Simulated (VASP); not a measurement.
A convergence study with VASP on Cu3Au (L1_2): one setting is varied, all else stays as given below, so the limit is that of these other settings. The cell's lengths are 1 % over those of the tabulated start and one atom is moved, so it is off equilibrium.

```
AuCu3
1.0
    3.78750     0.00000     0.00000
    0.00000     3.78750     0.00000
    0.00000     0.00000     3.78750
Cu Au
3 1
Direct
  0.00000   0.50000   0.50000
  0.50000   0.00000   0.50000
  0.50000   0.50000   0.00000
  0.01600   0.00000   0.00000
```

All values below come from PBE GGA, VASP's PBE PAW potentials (set 64) (plane waves; VASP 6.6.1). The tightest run used: 1000 eV cut-off, 9×9×9 Γ-centred mesh, first-order Methfessel-Paxton smearing of 0.10 eV, potentials Cu Au.

The reference is ENCUT = 1000, which took about 6 core-minutes. Costs are core time on shared hosts, one run each; read them as rough ratios.

Q: Of the settings ENCUT = 150; ENCUT = 200; ENCUT = 250; ENCUT = 300; ENCUT = 350; ENCUT = 400; ENCUT = 450; ENCUT = 500; ENCUT = 550; ENCUT = 600; ENCUT = 650; ENCUT = 700; ENCUT = 750; ENCUT = 800; ENCUT = 850; ENCUT = 1000, which is the lowest that keeps the difference from the reference in E (eV/atom) within 0.001 from there on, and what does it cost?

A: ENCUT = 400; its cost over the reference is about 1/2.
```tsv
setting	difference in E (eV/atom)	cost over the reference
ENCUT = 150	18.4100	about 1/10
ENCUT = 200	1.4052	about 1/6
ENCUT = 250	0.0743	about 1/5
ENCUT = 300	0.0024	about 1/3
ENCUT = 350	0.0043	about 1/4
ENCUT = 400	0.0008	about 1/2
ENCUT = 450	0.0003	about 1/2
ENCUT = 500	0.0000	about 1/3
ENCUT = 550	0.0003	about 1/2
ENCUT = 600	0.0002	about 1/2
ENCUT = 650	0.0000	within a factor of 2
ENCUT = 700	0.0000	within a factor of 2
ENCUT = 750	0.0001	within a factor of 2
ENCUT = 800	0.0002	within a factor of 2
ENCUT = 850	0.0002	within a factor of 2
ENCUT = 1000	0.0000	reference
```

Left out are rungs that failed or repeat a setting and relaxations that didn't move; long series are thinned to 24 rows.

The compound is Cu3Au in the L1_2 structure. The cell was not relaxed at this level, it is distorted from the ideal structure.
